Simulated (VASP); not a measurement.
VASP runs on Lu (space group P6_3/mmc) share one base input (PBE GGA, plane waves, VASP's PBE PAW potentials (set 64)) and change the settings named in each case.

POSCAR:
```
Lu
3.4245330
  1.0000000000   0.0000000000   0.0000000000
 -0.5000001460   0.8660252361   0.0000000000
  0.0000000000   0.0000000000   3.2175064454
Lu
4
Cartesian
  0.0000000000   0.0000000000   0.0000000000
  0.0000000000   0.0000000000   1.6087532227
 -0.0000005973   0.5773504461   0.8043766114
  0.5000004513   0.2886747900   2.4131298341
```

**INCAR**
```
GGA=PE
LREAL=.False.   ! projection in real space or not
SIGMA=0.1
LASPH=.True.
SYSTEM=Lu
LWAVE=.False.
ISMEAR=0   ! Gaussian
EDIFF=1E-6   ! SCF stop (eV)
ALGO=Normal   ! blocked Davidson
LCHARG=.False.
LMAXMIX=6
ISIF=2   ! forces and stress, cell fixed
ENCUT=300
PREC=Accurate
NELM=100   ! most electronic steps
```

KPOINTS:
```
Regular mesh
0
Gamma
  8 8 2
0 0 0
```

POTCAR, in this order: Lu_3 (PBE.64 set). Program: vasp_std.

```
change                                                                                                                                      E(σ→0) (eV/atom)  pressure (GPa)  −TS (eV)
------------------------------------------------------------------------------------------------------------------------------------------  ----------------  --------------  --------
base run                                                                                                                                             -4.4254            1.93   -0.0299
GGA = PS                                                                                                                                             -4.8562             [?]       [?]
GGA_COMPAT = .FALSE., LNONCOLLINEAR = .TRUE., LSORBIT = .TRUE., MAGMOM = 0.0 0.0 0.0 0.0 0.0 0.0 0.0 0.0 0.0 0.0 0.0 0.0, program vasp_ncl           -4.7726             [?]       [?]
KPOINTS 4×4×1 Γ-centred mesh                                                                                                                         -4.4204            3.22   -0.0474
```

**Question.** Some entries are withheld; supply them.

**Answer.** 
- GGA = PS, pressure (GPa): -0.84
- GGA = PS, −TS (eV): -0.0291
- GGA_COMPAT = .FALSE., LNONCOLLINEAR = .TRUE., LSORBIT = .TRUE., MAGMOM = 0.0 0.0 0.0 0.0 0.0 0.0 0.0 0.0 0.0 0.0 0.0 0.0, program vasp_ncl, pressure (GPa): 1.59
- GGA_COMPAT = .FALSE., LNONCOLLINEAR = .TRUE., LSORBIT = .TRUE., MAGMOM = 0.0 0.0 0.0 0.0 0.0 0.0 0.0 0.0 0.0 0.0 0.0 0.0, program vasp_ncl, −TS (eV): -0.0288

Energies of different potentials or functionals have different zeros.  At 300 eV the pressure can carry a Pulay error.

Left out are runs that ran out of time, are held back, or changed the cell or the kind of run, fixed moments of cells without a moment, rows past the twelfth, gaps on odd meshes, pressures of charged cells and columns that move by less than the noise.

The structure was generated: Lu was put into an ordered model structure, which need not be its known phase. The cell was not relaxed at this level, its lattice was scaled by up to 2.5 %.
